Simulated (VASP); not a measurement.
```xyz
2
Lattice="0.0000 2.6214 2.6214 2.6214 0.0000 2.6214 2.6214 2.6214 0.0000" Properties=species:S:1:pos:R:3 pbc="T T T"
Eu     0.0000     0.0000     0.0000
O      2.6214     2.6214     2.6214
```

The base run (VASP): PBE GGA, plane waves, VASP's PBE PAW potentials (set 64). Numerical set-up: 520 eV cut-off, 8×8×8 Γ-centred mesh, Gaussian smearing of 0.050 eV, potentials Eu_2 O.

The 4f electrons are frozen in the core of the lanthanide potential, so 4f levels, which can set the real gap, and their magnetism are missing.

One setting is varied; ΔE counts from the most expensive setting. The base run took about 9 core-seconds. The timings are rough (shared machines, no repeats); factors under 2 mean little.

Pressures at a finite cut-off, here 520 eV, hold a Pulay part, which wasn't tested here.

```csv
setting,cost over the base run,electronic steps,ΔE (meV/atom),pressure (GPa)
"KGAMMA = .FALSE., KSPACING = 0.8, KPOINTS file removed",about 1/3,13,14.9,-11.91
"KGAMMA = .FALSE., KSPACING = 0.6, KPOINTS file removed",within a factor of 2,13,-0.5,-12.10
"KGAMMA = .TRUE., KSPACING = 0.5, KPOINTS file removed",within a factor of 2,13,0.4,-12.08
"KGAMMA = .TRUE., KSPACING = 0.35, KPOINTS file removed",within a factor of 2,13,0.1,-12.09
base run,reference,13,0.0,-12.09
"KGAMMA = .TRUE., KSPACING = 0.16, KPOINTS file removed",about 2 times,13,0.0,-12.09
```

Left out are runs that failed, have no time on record or changed the cell.

The compound is EuO in the rock salt structure. The cell was not relaxed at this level.
